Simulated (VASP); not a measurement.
VASP runs on CoGe (a trial cell in the CsCl structure, space group Pm-3m) share one base input (PBE GGA, plane waves, VASP's PBE PAW potentials (set 64)) and change the settings named in each case.

**KPOINTS**
```
K-points
0
Gamma
 11 11 11
```

INCAR:
```
SYSTEM = CoGe
PREC = Accurate
ENCUT = 400
EDIFF = 1E-6
NELM = 100
ALGO = Normal
LREAL = .FALSE.
LASPH = .TRUE.
ISMEAR = 1
SIGMA = 0.1
GGA = PE
LMAXMIX = 4
ISPIN = 2
MAGMOM = 3.0 0.0
LORBIT = 10
LWAVE = .FALSE.
LCHARG = .FALSE.
ISIF = 2
```

### POSCAR
```
CoGe
2.8699690
  1.0000000000   0.0000000000   0.0000000000
  0.0000000000   1.0000000000   0.0000000000
  0.0000000000   0.0000000000   1.0000000000
Co Ge
1 1
Cart
  0.0000000000   0.0000000000   0.0000000000
  0.5000000000   0.5000000000   0.5000000000
```

POTCAR, in this order: Co Ge_d (PBE.64 set). Program: vasp_std.

```json
[
 {"change": "base run", "E(σ→0) (eV/atom)": "-5.7813", "pressure (GPa)": "10.26", "moment (μB)": "0.73", "−TS (eV)": "-0.0010", "irreducible k-points": "56"},
 {"change": "KPOINTS 1×1×1 Γ-centred mesh", "E(σ→0) (eV/atom)": "-1.2996", "pressure (GPa)": "46.58", "moment (μB)": "3.04", "−TS (eV)": "-0.0747", "irreducible k-points": "1"},
 {"change": "KPOINTS 4×4×4 Γ-centred mesh", "E(σ→0) (eV/atom)": "-5.7732", "pressure (GPa)": "10.66", "moment (μB)": "0.88", "−TS (eV)": "0.0008", "irreducible k-points": "10"},
 {"change": "KPOINTS 8×8×8 Γ-centred mesh", "E(σ→0) (eV/atom)": "(withheld)", "pressure (GPa)": "(withheld)", "moment (μB)": "(withheld)", "−TS (eV)": "(withheld)", "irreducible k-points": "35"},
 {"change": "KPOINTS 12×12×12 Γ-centred mesh", "E(σ→0) (eV/atom)": "-5.7837", "pressure (GPa)": "10.62", "moment (μB)": "0.79", "−TS (eV)": "0.0005", "irreducible k-points": "84"},
 {"change": "KPOINTS 14×14×14 Γ-centred mesh", "E(σ→0) (eV/atom)": "-5.7819", "pressure (GPa)": "10.59", "moment (μB)": "0.77", "−TS (eV)": "0.0007", "irreducible k-points": "120"},
 {"change": "KPOINTS 16×16×16 Γ-centred mesh", "E(σ→0) (eV/atom)": "-5.7819", "pressure (GPa)": "10.09", "moment (μB)": "0.75", "−TS (eV)": "0.0001", "irreducible k-points": "165"},
 {"change": "KPOINTS 17×17×17 Γ-centred mesh", "E(σ→0) (eV/atom)": "-5.7828", "pressure (GPa)": "9.85", "moment (μB)": "0.73", "−TS (eV)": "0.0005", "irreducible k-points": "165"}
]
```

Q: Some entries are withheld; supply them.

A: 
- KPOINTS 8×8×8 Γ-centred mesh, E(σ→0) (eV/atom): -5.7757
- KPOINTS 8×8×8 Γ-centred mesh, pressure (GPa): 10.71
- KPOINTS 8×8×8 Γ-centred mesh, moment (μB): 0.84
- KPOINTS 8×8×8 Γ-centred mesh, −TS (eV): -0.0005

Left out are runs that ran out of time, are held back, or changed the cell or the kind of run, fixed moments of cells without a moment, rows past the twelfth, gaps on odd meshes, pressures of charged cells and columns that move by less than the noise.

The structure was generated: CoGe was put into the CsCl type (Pm-3m), which need not be its known phase. The cell was not relaxed at this level. The spin order is the one that the start imposed; others were not tried in this run.
